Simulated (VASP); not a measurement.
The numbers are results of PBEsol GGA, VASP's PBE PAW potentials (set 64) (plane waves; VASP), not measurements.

VASP input:

**POSCAR**
```
CaCl2
1
    4.1272514152     0.0000000000     0.0000000000
    0.0000000000     6.2179494073    -0.0000000000
    0.0000000000     0.0000000000     6.4390694750
Ca Cl
2 4
Direct
  1.0000000000   0.0000000000   0.0000000000
  0.5000000000   0.5000000000   0.5000000000
  1.0000000000   0.2775614239   0.3277250819
  0.5000000000   0.7775614239   0.1722749181
  0.5000000000   0.2224385761   0.8277250819
  0.0000000000   0.7224385761   0.6722749181
```

**INCAR**
```
# general
SYSTEM = CaCl2
PREC   = Accurate
ENCUT  = 400
LREAL  = .False.
LASPH  = .True.

# electronic loop
EDIFF  = 1E-7
NELM   = 100
ALGO   = Normal

# smearing
ISMEAR = -5

# functional
GGA    = PS

# ions
ISIF   = 2

# output
LWAVE  = .False.
LCHARG = .True.
LORBIT = 11
NEDOS  = 601

# other
LEFG   = .True.
```

### KPOINTS
```
Automatic mesh
0
G
6 4 4
```

POTCAR, in this order: Ca_sv Cl (PBE.64 set). Program: vasp_std.

What VASP printed:

OSZICAR:
```
       N       E                     dE             d eps       ncg     rms          rms(c)
DAV:   1     0.395209091998E+03    0.39521E+03   -0.19732E+04  2032   0.128E+03
DAV:   2     0.429253054510E+01   -0.39092E+03   -0.38368E+03  2732   0.342E+02
DAV:   3    -0.256813098436E+02   -0.29974E+02   -0.29897E+02  2892   0.927E+01
DAV:   4    -0.269041336046E+02   -0.12228E+01   -0.12217E+01  3176   0.181E+01
DAV:   5    -0.269545398163E+02   -0.50406E-01   -0.50398E-01  3092   0.257E+00    0.644E+00
DAV:   6    -0.265997759992E+02    0.35476E+00   -0.98433E-01  2336   0.418E+00    0.424E+00
DAV:   7    -0.265989243947E+02    0.85160E-03   -0.34790E-01  2776   0.291E+00    0.160E+00
DAV:   8    -0.266141524276E+02   -0.15228E-01   -0.46456E-02  2720   0.128E+00    0.194E-01
DAV:   9    -0.266162482924E+02   -0.20959E-02   -0.36999E-03  3168   0.342E-01    0.105E-01
DAV:  10    -0.266173052362E+02   -0.10569E-02   -0.10044E-03  2512   0.157E-01    0.215E-02
DAV:  11    -0.266174236515E+02   -0.11842E-03   -0.15646E-04  2344   0.676E-02    0.140E-02
DAV:  12    -0.266174304589E+02   -0.68074E-05   -0.12355E-05  2744   0.188E-02    0.526E-03
DAV:  13    -0.266174340158E+02   -0.35569E-05   -0.36983E-06  2512   0.963E-03    0.203E-03
DAV:  14    -0.266174342389E+02   -0.22305E-06   -0.46428E-07  2056   0.359E-03    0.620E-04
DAV:  15    -0.266174343069E+02   -0.68017E-07   -0.13023E-07  1736   0.205E-03
   1 F= -.26617434E+02 E0= -.26617434E+02  d E =0.000000E+00
```

File OUTCAR:
```
------------------------ aborting loop because EDIFF is reached ----------------------------------------
  FORCE on cell =-STRESS in cart. coord.  units (eV):
  Direction    XX          YY          ZZ          XY          YZ          ZX
  --------------------------------------------------------------------------------------
  Total        0.0087899     -0.0165716     -0.0455034      0.0000000      0.0000000      0.0000000
  in kB        0.0852238     -0.1606731     -0.4411876      0.0000000      0.0000000      0.0000000
  external PRESSURE =      -0.1722123 kB  Pullay stress =       0.0000000 kB
  volume of cell :      165.25
      direct lattice vectors                 reciprocal lattice vectors
     4.127251415  0.000000000  0.000000000     0.242292000  0.000000000  0.000000000
     0.000000000  6.217949407  0.000000000     0.000000000  0.160824724  0.000000000
     0.000000000  0.000000000  6.439069475     0.000000000  0.000000000  0.155301943
 POSITION                                       TOTAL-FORCE (eV/Angst)
 -----------------------------------------------------------------------------------
      0.00000      0.00000      0.00000        -0.000000      0.000000      0.000000
      2.06363      3.10897      3.21953        -0.000000      0.000000      0.000000
      0.00000      1.72586      2.11024        -0.000000      0.001285      0.009699
      2.06363      4.83484      1.10929        -0.000000      0.001285     -0.009699
      2.06363      1.38311      5.32978        -0.000000     -0.001285      0.009699
      0.00000      4.49209      4.32882         0.000000     -0.001285     -0.009699
 -----------------------------------------------------------------------------------
    total drift:                                0.000000      0.000000      0.000000
  FREE ENERGIE OF THE ION-ELECTRON SYSTEM (eV)
  ---------------------------------------------------
  free  energy   TOTEN  =       -26.6174343069 eV

  energy  without entropy=      -26.6174343069  energy(sigma->0) =      -26.61743431

 total charge

# of ion       s       p       d       tot
------------------------------------------
    1        2.028   5.856   0.221   8.104
    2        2.028   5.856   0.221   8.104
    3        1.580   3.560   0.000   5.140
    4        1.580   3.560   0.000   5.140
    5        1.580   3.560   0.000   5.140
    6        1.580   3.560   0.000   5.140
--------------------------------------------------
tot         10.376  25.950   0.441  36.768
```
(Selected blocks of OUTCAR.)

The compound is CaCl2 in the sg58 structure. It was relaxed first.
